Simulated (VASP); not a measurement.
A convergence study with VASP on GaN (wurtzite): a few settings are varied, all else stays as given below, so the limit is that of these other settings.

```
GaN
1.0
    1.59500    -2.76262     0.00000
    1.59500     2.76262     0.00000
    0.00000     0.00000     5.19000
Ga N
2 2
Direct
  0.66667   0.33333   0.50000
  0.33333   0.66667   0.00000
  0.66667   0.33333   0.87700
  0.33333   0.66667   0.37700
```

Level of theory: LDA (Ceperley-Alder, Perdew-Zunger), VASP's LDA PAW potentials (set 64) (plane waves; VASP 6.6.1). The last row used: 700 eV cut-off, 15×15×8 Γ-centred mesh, second-order Methfessel-Paxton smearing of 0.40 eV, potentials Ga_d N.

| setting | E (eV/atom) | pressure (GPa) | irreducible k-points |
|---|---|---|---|
| ISMEAR = -1, SIGMA = 0.01, 4×4×2 mesh | -6.9563 | -5.67 | 8 |
| ISMEAR = -1, SIGMA = 0.1, 4×4×2 mesh | -6.9563 | -5.67 | 8 |
| ISMEAR = 0, SIGMA = 0.01, 4×4×2 mesh | -6.9563 | -5.67 | 8 |
| ISMEAR = 0, SIGMA = 0.2, 4×4×2 mesh | -6.9563 | -5.67 | 8 |
| ISMEAR = 1, SIGMA = 0.05, 4×4×2 mesh | -6.9563 | -5.67 | 8 |
| ISMEAR = 1, SIGMA = 0.2, 4×4×2 mesh | -6.9561 | -5.67 | 8 |
| ISMEAR = 2, SIGMA = 0.05, 4×4×2 mesh | -6.9563 | -5.66 | 8 |
| ISMEAR = 2, SIGMA = 0.2, 4×4×2 mesh | -6.9561 | -5.67 | 8 |
| ISMEAR = -1, SIGMA = 0.01, 9×9×5 mesh | -6.9732 | -5.57 | 36 |
| ISMEAR = -1, SIGMA = 0.2, 9×9×5 mesh | -6.9732 | -5.56 | 36 |
| ISMEAR = 0, SIGMA = 0.01, 9×9×5 mesh | -6.9732 | -5.57 | 36 |
| ISMEAR = 0, SIGMA = 0.4, 9×9×5 mesh | -6.9732 | -5.57 | 36 |
| ISMEAR = 1, SIGMA = 0.05, 9×9×5 mesh | -6.9732 | -5.57 | 36 |
| ISMEAR = 1, SIGMA = 0.4, 9×9×5 mesh | -6.9732 | -5.59 | 36 |
| ISMEAR = 2, SIGMA = 0.05, 9×9×5 mesh | -6.9732 | -5.57 | 36 |
| ISMEAR = 2, SIGMA = 0.4, 9×9×5 mesh | -6.9731 | -5.57 | 36 |
| ISMEAR = -1, SIGMA = 0.05, 15×15×8 mesh | -6.9733 | -5.58 | 135 |
| ISMEAR = -1, SIGMA = 0.2, 15×15×8 mesh | -6.9732 | -5.57 | 135 |
| ISMEAR = 0, SIGMA = 0.1, 15×15×8 mesh | -6.9733 | -5.58 | 135 |
| ISMEAR = 0, SIGMA = 0.4, 15×15×8 mesh | -6.9733 | -5.58 | 135 |
| ISMEAR = 1, SIGMA = 0.1, 15×15×8 mesh | -6.9733 | -5.58 | 135 |
| ISMEAR = 1, SIGMA = 0.4, 15×15×8 mesh | -6.9732 | -5.60 | 135 |
| ISMEAR = 2, SIGMA = 0.1, 15×15×8 mesh | -6.9733 | -5.58 | 135 |
| ISMEAR = 2, SIGMA = 0.4, 15×15×8 mesh | -6.9732 | -5.58 | 135 |

Left out are rungs that failed or repeat a setting and relaxations that didn't move; long series are thinned to 24 rows.

The compound is GaN in the wurtzite structure. The cell was not relaxed at this level.
